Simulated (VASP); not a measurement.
A convergence study with VASP on ZnO (wurtzite): one setting is varied, all else stays as given below, so the limit is that of these other settings.

```
ZnO
1.0
    1.62500    -2.81458     0.00000
    1.62500     2.81458     0.00000
    0.00000     0.00000     5.21000
Zn O
2 2
Direct
  0.66667   0.33333   0.50000
  0.33333   0.66667   0.00000
  0.66667   0.33333   0.88200
  0.33333   0.66667   0.38200
```

The numbers are results of LDA (Ceperley-Alder, Perdew-Zunger), VASP's LDA PAW potentials (set 64) (plane waves; VASP), not measurements. The tightest run used: 700 eV cut-off, 17×17×9 Γ-centred mesh, tetrahedra with Blöchl corrections, potentials Zn O.

Task: The settings run are 3×3×2 mesh; 4×4×2 mesh; 5×5×3 mesh; 6×6×3 mesh; 7×7×4 mesh; 8×8×4 mesh; 9×9×5 mesh; 10×10×6 mesh; 11×11×6 mesh; 12×12×7 mesh; 13×13×7 mesh; 14×14×8 mesh; 15×15×8 mesh; 16×16×9 mesh; 17×17×9 mesh. From which on does the energy per atom stay within 0.002 eV/atom of the tightest run?

Result: From 6×6×3 mesh on: it is off by 0.0010 there and by no more than 0.002 in any finer run, while 5×5×3 mesh is off by 0.0021.
```
setting       E (eV/atom)  pressure (GPa)  irreducible k-points  difference judged (eV/atom)
------------  -----------  --------------  --------------------  ---------------------------
3×3×2 mesh        -5.2504           -6.21                     6                       0.0323
4×4×2 mesh        -5.2751           -6.44                     8                       0.0076
5×5×3 mesh        -5.2806           -6.41                    10                       0.0021
6×6×3 mesh        -5.2817           -6.42                    14                       0.0010
7×7×4 mesh        -5.2824           -6.42                    24                       0.0003
8×8×4 mesh        -5.2825           -6.43                    30                       0.0002
9×9×5 mesh        -5.2826           -6.41                    36                       0.0001
10×10×6 mesh      -5.2827           -6.44                    56                       0.0000
11×11×6 mesh      -5.2827           -6.43                    64                       0.0000
12×12×7 mesh      -5.2827           -6.43                    76                       0.0000
13×13×7 mesh      -5.2827           -6.43                    84                       0.0000
14×14×8 mesh      -5.2827           -6.43                   120                       0.0000
15×15×8 mesh      -5.2827           -6.43                   135                       0.0000
16×16×9 mesh      -5.2827           -6.43                   150                       0.0000
17×17×9 mesh      -5.2827           -6.43                   165                       0.0000
```

The compound is ZnO in the wurtzite structure. The cell was not relaxed at this level.
